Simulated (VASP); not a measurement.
A convergence study with VASP on ZrO₂ (space group no. 225 when undisturbed): a few settings are varied, all else stays as given below, so the limit is that of these other settings. One atom is moved off its site, so that forces are finite.

```
ZrO2
1.0
    0.00000     2.55773     2.55773
    2.55773     0.00000     2.55773
    2.55773     2.55773     0.00000
Zr O
1 2
Direct
  0.00977   0.00977   0.99023
  0.25000   0.25000   0.25000
  0.75000   0.75000   0.75000
```

Computed with PBE GGA, VASP's PBE PAW potentials (set 64) (plane waves; VASP 6.6.1). The last row used: 400 eV cut-off, 8×8×8 Γ-centred mesh, Fermi-Dirac smearing of 0.010 eV, potentials Zr_sv O.

Gaps are read on the run's mesh, which can miss a band edge.

| setting | E (eV/atom) | pressure (GPa) | largest force (eV/Å) | gap on the mesh (eV) | irreducible k-points |
|---|---|---|---|---|---|
| EDIFF = 1E-01 | -9.5324 | no value | 0.213 | 3.332 | 59 |
| EDIFF = 1E-02 | -9.5328 | -5.47 | 0.210 | 3.272 | 59 |
| EDIFF = 1E-03 | -9.5332 | -5.29 | 0.215 | 3.288 | 59 |
| EDIFF = 1E-04 | -9.5332 | -5.37 | 0.217 | 3.305 | 59 |
| EDIFF = 1E-05 | -9.5332 | -5.30 | 0.217 | 3.306 | 59 |
| EDIFF = 1E-06 | -9.5332 | -5.35 | 0.217 | 3.305 | 59 |
| EDIFF = 1E-07 | -9.5332 | -5.32 | 0.217 | 3.305 | 59 |
| EDIFF = 1E-08 | -9.5332 | -5.32 | 0.217 | 3.305 | 59 |
| EDIFF = 1E-10 | -9.5332 | -5.32 | 0.217 | 3.305 | 59 |
| EDIFF = 1E-12 | -9.5332 | -5.32 | 0.217 | 3.305 | 59 |

Left out are rungs that failed or repeat a setting and relaxations that didn't move; long series are thinned to 24 rows.

The structure is a typed ZrO2 crystal (space group no. 225). The cell was not relaxed at this level, it is distorted from the ideal structure.
